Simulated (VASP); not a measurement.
# Te3W2Se (an interface model) in VASP: single point with PBEsol

Aim: the single point of Te3W2Se (an interface model) with PBEsol.

Program: VASP 6.6.1. These are calculated values, not measurements. Logs are shortened: lines on timing, memory, paths and dates and some standing lists are left out, and cuts for length are marked.

### 1 Starting point

The cell holds a interface, 6 atoms: a = 3.411 Å, b = 3.411 Å, c = 25.320 Å, α = 90.00°, β = 90.00°, γ = 120.00°.

The cell was built by a generator and needn't be a form met in nature.

### 2 Single point, PBEsol

Input file INCAR:

```
SYSTEM = Te3W2Se
PREC = Accurate
ENCUT = 520
EDIFF = 1E-6
ISMEAR = 0
SIGMA = 0.04
LREAL = .FALSE.
LASPH = .TRUE.
NELM = 100
ALGO = Fast
ISIF = 2
LWAVE = .FALSE.
LCHARG = .FALSE.
LDIPOL = .TRUE.
IDIPOL = 3
DIPOL = 0.5 0.5 0.501
GGA = PS
NBANDS = 35
```

Input file KPOINTS:

```
regular mesh
0
G
  12 12 1
  0 0 0
```

Input file POSCAR:

```
Te3W2Se
1.0
    3.4112733953      0.0000000000      0.0000000000
   -1.7056366976      2.9542494195      0.0000000000
    0.0000000000      0.0000000000     25.3200000000
Te W Se
3 2 1
Direct
    0.6666666667      0.3333333333      0.2968080505
    0.6666666667      0.3333333333      0.4422085342
    0.0000000000      0.0000000000      0.7025743165
    0.3333333333      0.6666666667      0.3695732991
    0.3333333333      0.6666666667      0.6294353862
    0.0000000000      0.0000000000      0.5661144735
```

Potentials or basis: VASP PAW PBE potentials, release 64 (Te, W_sv, Se).

Started as:

```bash
> cat potpaw_PBE.64/Te/POTCAR potpaw_PBE.64/W_sv/POTCAR potpaw_PBE.64/Se/POTCAR > POTCAR
> mpirun -np 1 vasp_std > vasp.out
```

OUTCAR:

```text
SYSTEM = Te3W2Se
   PREC = Accurate
   ENCUT = 520
   EDIFF = 1E-6
   ISMEAR = 0
   LREAL = .FALSE.
   LASPH = .TRUE.
   NELM = 100
   ISIF = 2
   GGA = PS

 ion  position               nearest neighbor table
   1  0.667  0.333  0.297-   4 2.70   4 2.70   4 2.70   2 3.68
   2  0.667  0.333  0.442-   4 2.69   4 2.69   4 2.69   1 3.68
   3  0.000  0.000  0.703-   5 2.70   5 2.70   5 2.70
   4  0.333  0.667  0.370-   2 2.69   2 2.69   2 2.69   1 2.70   1 2.70   1 2.70
   5  0.333  0.667  0.629-   6 2.54   6 2.54   6 2.54   3 2.70   3 2.70   3 2.70
   6  0.000  0.000  0.566-   5 2.54   5 2.54   5 2.54

  LATTYP: Found a hexagonal cell.
 ALAT       =     3.4112733953
 C/A-ratio  =     7.4224481787

  Lattice vectors:

 A1 = (   3.4112733953,   0.0000000000,   0.0000000000)
 A2 = (  -1.7056366976,   2.9542494195,   0.0000000000)
 A3 = (   0.0000000000,   0.0000000000,  25.3200000000)

Analysis of symmetry for initial positions (statically):
=====================================================================
 Subroutine PRICEL returns:
 Original cell was already a primitive cell.

 Routine SETGRP: Setting up the symmetry group for a
 hexagonal supercell.

 Subroutine GETGRP returns: Found  6 space group operations
 (whereof  6 operations were pure point group operations)
 out of a pool of 24 trial point group operations.

The static configuration has the point symmetry C_3v.

Analysis of symmetry for dynamics (positions and initial velocities):
=====================================================================
 Subroutine PRICEL returns:
 Original cell was already a primitive cell.

 Routine SETGRP: Setting up the symmetry group for a
 hexagonal supercell.

 Subroutine GETGRP returns: Found  6 space group operations
 (whereof  6 operations were pure point group operations)
 out of a pool of 24 trial point group operations.

The dynamic configuration has the point symmetry C_3v.

 Subroutine INISYM returns: Found  6 space group operations
 (whereof  6 operations are pure point group operations),
 and found     1 'primitive' translations

----------------------------------------------------------------------------------------

                                     Primitive cell

  volume of cell :     255.1687

  direct lattice vectors                    reciprocal lattice vectors
     3.411273395  0.000000000  0.000000000     0.293145663  0.169247727  0.000000000
    -1.705636698  2.954249419  0.000000000     0.000000000  0.338495455  0.000000000
     0.000000000  0.000000000 25.320000000     0.000000000  0.000000000  0.039494471

  length of vectors
     3.411273395  3.411273395 25.320000000     0.338495455  0.338495455  0.039494471

  position of ions in fractional coordinates (direct lattice)
     0.666666667  0.333333333  0.296808050
     0.666666667  0.333333333  0.442208534
     0.000000000  0.000000000  0.702574316
     0.333333333  0.666666667  0.369573299
     0.333333333  0.666666667  0.629435386
     0.000000000  0.000000000  0.566114474

  ion indices of the primitive-cell ions
   primitive index   ion index
                 1           1
                 2           2
                 3           3
                 4           4
                 5           5
                 6           6

----------------------------------------------------------------------------------------

 KPOINTS: regular mesh

Automatic generation of k-mesh.
 Grid dimensions read from file:
 generate k-points for:   12   12    1

 Generating k-lattice:

  Cartesian coordinates                     Fractional coordinates (reciprocal lattice)
     0.024428805  0.014103977  0.000000000     0.083333333  0.000000000  0.000000000
     0.000000000  0.028207955  0.000000000     0.000000000  0.083333333  0.000000000
     0.000000000  0.000000000  0.039494471     0.000000000  0.000000000  1.000000000

  Length of vectors
     0.028207955  0.028207955  0.039494471

  Shift w.r.t. Gamma in fractional coordinates (k-lattice)
     0.000000000  0.000000000  0.000000000

 Subroutine IBZKPT returns following result:
 ===========================================

 Found     19 irreducible k-points:

 Following reciprocal coordinates:
            Coordinates               Weight
  0.000000  0.000000  0.000000      1.000000
  0.083333  0.000000  0.000000      6.000000
  0.166667  0.000000  0.000000      6.000000
  0.250000 -0.000000  0.000000      6.000000
  0.333333  0.000000  0.000000      6.000000
  0.416667 -0.000000  0.000000      6.000000
[... 11 lines left out ...]
  0.333333  0.250000  0.000000     12.000000
  0.333333  0.333333  0.000000      2.000000
   k-points           NKPTS =     19   k-points in BZ     NKDIM =     19   number of bands    NBANDS=     35
   number of dos      NEDOS =    301   number of ions     NIONS =      6
   total plane-waves  NPLWV = 150528
   dimension x,y,z NGX =    28 NGY =   28 NGZ =  192
   dimension x,y,z NGXF=    56 NGYF=   56 NGZF=  384
   ions per type =               3   2   1
   NGX,Y,Z   is equivalent  to a cutoff of  13.65, 13.65, 12.61 a.u.
   NGXF,Y,Z  is equivalent  to a cutoff of  27.29, 27.29, 25.21 a.u.
 SYSTEM =  Te3W2Se
   PREC   = accura    normal or accurate (medium, high low for compatibility)
   ISTART =      0    job   : 0-new  1-cont  2-samecut
   ICHARG =      2    charge: 1-file 2-atom 10-const
   ISPIN  =      1    spin polarized calculation?
   LNONCOLLINEAR =      F non collinear calculations
   LSORBIT =      F    spin-orbit coupling
   LASPH  =      T    aspherical Exc in radial PAW
   ENCUT  =  520.0 eV  38.22 Ry    6.18 a.u.   6.34  6.34 47.08*2*pi/ulx,y,z
   NELM   =    100;   NELMIN=  2; NELMDL= -5     # of ELM steps
   EDIFF  = 0.1E-05   stopping-criterion for ELM
   LREAL  =      F    real-space projection
   EDIFFG = 0.1E-04   stopping-criterion for IOM
   NSW    =      0    number of steps for IOM
   IBRION =     -1    ionic relax: 0-MD 1-quasi-New 2-CG
   NFREE  =      0    steps in history (QN), initial steepest desc. (CG)
   ISIF   =      2    stress and relaxation
   ISYM   =      2    0-nonsym 1-usesym 2-fastsym
   POTIM  = 0.5000    time-step for ionic-motion
   TEBEG  =    0.0;   TEEND  =   0.0 temperature during run
   PSTRESS=    0.0 pullay stress
   NELECT =      52.0000    total number of electrons
   NUPDOWN=      -1.0000    fix difference up-down
   EMIN   =  10.00;   EMAX   =-10.00  energy-range for DOS
   EFERMI =   0.00;   METHOD = LEGACY
   ISMEAR =     0;   SIGMA  =   0.04  broadening in eV -4-tet -1-fermi 0-gaus
   EFERMI_NEDOS =   21; number of points for ismear=-14 and -15
   IALGO  =     68    algorithm
   IMIX   =      4    mixing-type and parameters
     AMIX     =   0.40;   BMIX     =  1.00
     AMIX_MAG =   1.60;   BMIX_MAG =  1.00
  volume/ion in A,a.u.               =      42.53       286.99
  Fermi-wavevector in a.u.,A,eV,Ry     =   0.963386  1.820535 12.627728  0.928112
  Thomas-Fermi vector in A             =   2.092926
   LORBIT       =      0    0 simple, 1 ext, 2 COOP (PROOUT), +10 PAW based schemes
   GGA     = PS    functional components
   LHFCALC =     F    Hartree Fock is set to
   AEXX    =    0.0000 exact exchange contribution
   IVDW    =     0    specifies the selected vdW correction
   LEPSILON=     F    determine dielectric tensor
   LRPA    =     F    only Hartree local field effects (RPA)
 non-spin polarized calculation
 RMM-DIIS sequential band-by-band and
 Gauss-broadening in eV      SIGMA  =   0.04
  energy-cutoff  :      520.00
  volume of cell :      255.17
 maximum number of plane-waves:      6919
 NGX is ok and might be reduce to    28
   NGX = 13   NGY = 13   NGZ = 95

 number of electron      51.9999999 magnetization

 dipolmoment           0.000000      0.000000     -0.026135 electrons x Angstroem

 Free energy of the ion-electron system (eV)
  ---------------------------------------------------
  ext. energy  EPLUGINS =         0.00000000
  ---------------------------------------------------
  free energy    TOTEN  =       -43.04159143 eV

  energy without entropy =      -43.04159143  energy(sigma->0) =      -43.04159143

 E-fermi :   2.6680     XC(G=0):  -6.2947

 val. band max:        2.3330861200   @ k =   0.0000   0.0000   0.0000
 cond. band min:       3.1535236582   @ k =   0.3333   0.3333   0.0000
 fundamental gap:      0.8204375382
 Fermi energy:         2.6680421208

 k-point     1 :       0.0000    0.0000    0.0000
  band No.  band energies     occupation
      1     -72.0546      2.00000
      2     -71.4467      2.00000
      3     -36.2997      2.00000
      4     -36.2060      2.00000
      5     -36.2060      2.00000
      6     -35.7511      2.00000
[... 27 lines left out ...]
     34       6.1263      0.00000
     35       6.1269      0.00000

 k-point     2 :       0.0833    0.0000    0.0000
  band No.  band energies     occupation
      1     -72.0542      2.00000
      2     -71.4463      2.00000
      3     -36.2976      2.00000
      4     -36.2168      2.00000
      5     -36.2085      2.00000
      6     -35.7489      2.00000
[... 27 lines left out ...]
     34       5.9636      0.00000
     35       6.1234      0.00000

 k-point     3 :       0.1667    0.0000    0.0000
  band No.  band energies     occupation
      1     -72.0531      2.00000
      2     -71.4452      2.00000
      3     -36.2919      2.00000
      4     -36.2460      2.00000
      5     -36.2155      2.00000
      6     -35.7431      2.00000
[... 27 lines left out ...]
     34       6.1960      0.00000
     35       6.5345      0.00000
[... 533 lines left out ...]
 k-point    18 :       0.3333    0.2500    0.0000
  band No.  band energies     occupation
      1     -72.0480      2.00000
      2     -71.4401      2.00000
      3     -36.3373      2.00000
      4     -36.2890      2.00000
      5     -36.2653      2.00000
      6     -35.7254      2.00000
[... 27 lines left out ...]
     34       6.2513      0.00000
     35       6.7771      0.00000

 k-point    19 :       0.3333    0.3333    0.0000
  band No.  band energies     occupation
      1     -72.0478      2.00000
      2     -71.4399      2.00000
      3     -36.3256      2.00000
      4     -36.3074      2.00000
      5     -36.2643      2.00000
      6     -35.7151      2.00000
[... 27 lines left out ...]
     34       6.6425      0.00000
     35       6.9012      0.00000

------------------------ aborting loop because EDIFF is reached ----------------------------------------

 vacuum level on the upper side and lower side of the slab       (xc-potential included)        -0.330         0.141

  FORCE on cell =-STRESS in cart. coord.  units (eV):
  Direction    XX          YY          ZZ          XY          YZ          ZX
  --------------------------------------------------------------------------------------
  -------------------------------------------------------------------------------------
  Total        1.9907723      1.9907723      1.3960860      0.0000000      0.0000000      0.0000000
  in kB       12.4998498     12.4998498      8.7658768      0.0000000      0.0000000      0.0000000
  external PRESSURE =      11.2551921 kB  Pullay stress =       0.0000000 kB

 VOLUME and BASIS-vectors are now :
 -----------------------------------------------------------------------------
  energy-cutoff  :      520.00
  volume of cell :      255.17
      direct lattice vectors                 reciprocal lattice vectors
     3.411273395  0.000000000  0.000000000     0.293145663  0.169247727  0.000000000
    -1.705636698  2.954249419  0.000000000     0.000000000  0.338495455  0.000000000
     0.000000000  0.000000000 25.320000000     0.000000000  0.000000000  0.039494471

 POSITION                                       TOTAL-FORCE (eV/Angst)
 -----------------------------------------------------------------------------------
      1.70564      0.98475      7.51518        -0.000000      0.000000     -0.111872
      1.70564      0.98475     11.19672        -0.000000      0.000000      0.018964
      0.00000      0.00000     17.78918        -0.000000      0.000000      0.113987
     -0.00000      1.96950      9.35760         0.000000      0.000000     -0.047745
     -0.00000      1.96950     15.93730         0.000000      0.000000      0.055164
      0.00000      0.00000     14.33402         0.000000     -0.000000     -0.028499
 -----------------------------------------------------------------------------------
    total drift:                                0.000000     -0.000000      0.000179

  FREE ENERGIE OF THE ION-ELECTRON SYSTEM (eV)
  ---------------------------------------------------
  free  energy   TOTEN  =       -43.0415914274 eV

  energy  without entropy=      -43.0415914274  energy(sigma->0) =      -43.04159143

 vacuum level on the upper side and lower side of the slab         6.414         6.895
```

It took 2.7 min on 1 thread of Intel Xeon 6975P-C (Granite Rapids), shared host; peak memory 0.49 GiB.

Results:

* Free energy: -43.0416 eV
* Largest force: 0.114 eV/Å
* Band gap on the k mesh: 0.82 eV, indirect (least direct gap 0.86 eV)

Forces in eV/Å, atoms in the order of the input:
```
Te   0.000  0.000 -0.112
Te   0.000  0.000  0.019
Te   0.000  0.000  0.114
W    0.000  0.000 -0.048
W    0.000  0.000  0.055
Se   0.000  0.000 -0.028
```

Levels at points of the mesh, in eV from the valence-band top:
| k point | band 22 | band 23 | band 24 | band 25 | band 26 | band 27 | band 28 | band 29 | band 30 | band 31 |
| --- | --- | --- | --- | --- | --- | --- | --- | --- | --- | --- |
| (0.00, 0.00, 0.00) | -1.42 | -1.10 | -0.70 | -0.70 | 0.00 | 2.34 | 2.34 | 3.21 | 3.21 | 3.52 |
| (0.50, 0.00, 0.00) | -2.02 | -1.44 | -1.16 | -1.04 | -0.23 | 1.60 | 1.82 | 2.06 | 2.12 | 2.70 |

Caveat: the PAW data sets were made with another functional, which shifts forces and pressure a little; spin-orbit coupling is left out, which moves the levels of the heavy elements. As with any semilocal functional, this PBEsol gap is likely too small.
